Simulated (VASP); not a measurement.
Calculation: r2SCAN meta-GGA, VASP's PBE PAW potentials (set 64) (plane waves; VASP).

Gaps are without spin-orbit coupling.

The volume per atom is 35.05 Å³/atom. The band gap (over mesh and band path) is 1.17 eV and the smallest direct gap (over mesh and band path) comes out as 1.17 eV.

Which relaxed crystal gives these values?
(A) BAsO4, I-4 (82)
(B) InAs, P6_3mc (186)
(C) CdTe, F-43m (216)
(D) CdAs, Pbca (61)

C, CdTe, F-43m (216)
